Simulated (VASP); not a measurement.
TaC (rock salt) relaxed at rising pressure, in one space group throughout; other phases were not tried. The pressures are those reached. Level of theory: PBE GGA, VASP's PBE PAW potentials (set 64) (plane waves; VASP).

| P (GPa) | V (Å³/atom) | k-mesh |
|---|---|---|
| -0.08 | 11.229 | 14×14×14 |
| 4.95 | 11.061 | 14×14×14 |
| 9.95 | 10.907 | 14×14×14 |
| 19.99 | 10.627 | 14×14×14 |
| 29.99 | 10.380 | 14×14×14 |

A change of mesh leaves a small step in the series.

Fit an equation of state and predict the volume at 45.01 GPa.

Least squares on the third-order Birch-Murnaghan form, P = (3B0/2)(y⁷ − y⁵)[1 + (3/4)(B′ − 4)(y² − 1)] with y = (V0/V)^(1/3), gives V0 = 11.226 Å³/atom, B0 = 325 GPa and B′ = 4.2, and so 10.056 Å³/atom. The run gave 10.058 Å³/atom, +0.0 % from the fit.

Pressures at which the relaxation failed are left out.

The compound is TaC in the rock salt structure. The electron count is odd and the run is not spin-polarised, which forces a metal.
